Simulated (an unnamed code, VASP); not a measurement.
Tc2N (P6_3/mmc, 6 atoms in the cell) computed with different codes at matched settings

Self-consistent single point.

```yaml
crystal:
  lattice:
    - [2.82470, 0.00000, 0.00000]
    - [-1.41235, 2.44626, 0.00000]
    - [0.00000, 0.00000, 9.68079]
  atoms:
    - { symbol: Tc, position: [0.33333, 0.66667, 0.39245] }
    - { symbol: Tc, position: [0.66667, 0.33333, 0.60755] }
    - { symbol: Tc, position: [0.66667, 0.33333, 0.89245] }
    - { symbol: Tc, position: [0.33333, 0.66667, 0.10755] }
    - { symbol: N, position: [0.33333, 0.66667, 0.75000] }
    - { symbol: N, position: [0.66667, 0.33333, 0.25000] }
```

Shared settings, as the unnamed code writes them: kpoints.mp_grid.grid = 11 11 3; magnetization.spin_orbit = true; scf.occupations.method = gaussian; scf.occupations.width = 0.1 eV. Potentials and cutoffs stand in the table.

| code | model | pressure (GPa) | largest force (eV/Å) | cutoff |
|---|---|---|---|---|
| unnamed code | LDA (PW92) with spin-orbit coupling, PAW files | -12.51 | 0.319 | default |
| VASP | LDA (PZ), spin-orbit coupling, VASP's LDA PAW potentials (set 64) | -15.31 | 0.308 | 400 eV |

The spread over the programs that give each value: pressure within 2.80 GPa; largest force within 0.011 eV/Å.

The unnamed code's pressure is given at a fixed set of plane waves, as the other plane-wave codes print theirs; with its correction for the finite basis it is -12.33 GPa. The same LDA comes in different parametrisations, which differ slightly. The unnamed code's PAW files were made for a functional other than LDA, while VASP's were made for LDA; this too can shift the pressure.

VASP's run is marked for a possible Pulay error in its stress at this cutoff; no cutoff test was made.

The starting cell comes from a database of computed structures (which also holds hypothetical and non-ambient phases and stackings), without a prior relaxation at this level.

Left out of this page: FLEUR (not drawn, or without a comparable value).

Keys are those of the unnamed code.
